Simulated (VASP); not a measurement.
Consider the following.

```xyz
4
Lattice="1.9575 -3.3905 0.0000 1.9575 3.3905 0.0000 0.0000 0.0000 5.0755" Properties=species:S:1:pos:R:3 pbc="T T T"
Ni     3.9150     0.0000     2.5377
Ni     3.9150     0.0000     0.0000
Sb     1.9575     1.1302     1.2689
Sb     1.9575    -1.1302     3.8066
```

Method: PBEsol GGA, VASP's PBE PAW potentials (set 64) (plane waves; VASP). Run with 480 eV cut-off, 18×18×10 Γ-centred mesh, first-order Methfessel-Paxton smearing of 0.10 eV, potentials Ni Sb.

Each row applies one change to this cell, which was relaxed at other settings and keeps the small stress of the first row; at a fixed cut-off the stress holds a Pulay part, so it need not integrate to ΔE exactly. Stress is in GPa, positive when the cell is compressed.

```csv
change,ΔE (meV/atom),σxx,σyy,σzz,"largest shear component, with its sign (GPa)",largest force (eV/Å)
none,0.0,-0.04,-0.04,0.09,0.00,0.000
biaxial strain of +0.5 % in the xy plane,0.8,-1.50,-1.50,-0.80,0.00,0.000
biaxial strain of -0.5 % in the xy plane,0.7,1.50,1.50,1.00,0.00,0.000
biaxial strain of +1.0 % in the xy plane,3.2,-2.88,-2.88,-1.65,0.00,0.000
biaxial strain of -1.0 % in the xy plane,3.1,3.13,3.13,1.94,0.00,0.000
biaxial strain of +1.5 % in the xy plane,7.0,-4.18,-4.18,-2.46,0.00,0.000
biaxial strain of -1.5 % in the xy plane,7.3,4.88,4.88,2.93,0.00,0.000
biaxial strain of +2.0 % in the xy plane,12.1,-5.41,-5.41,-3.23,0.00,0.000
biaxial strain of -2.0 % in the xy plane,13.3,6.72,6.72,3.98,0.00,0.000
biaxial strain of +2.5 % in the xy plane,18.6,-6.56,-6.56,-3.95,0.00,0.000
biaxial strain of -2.5 % in the xy plane,21.2,8.67,8.67,5.09,0.00,0.000
biaxial strain of +3.0 % in the xy plane,26.3,-7.64,-7.64,-4.63,0.00,0.000
biaxial strain of -3.0 % in the xy plane,31.1,10.78,10.78,6.33,0.00,0.000
```

Failed runs are left out, and for metals the shear rows, which the mesh's noise covers.

The compound is NiSb in the NiAs type structure. The run is not spin-polarised, so no magnetic state was tried.
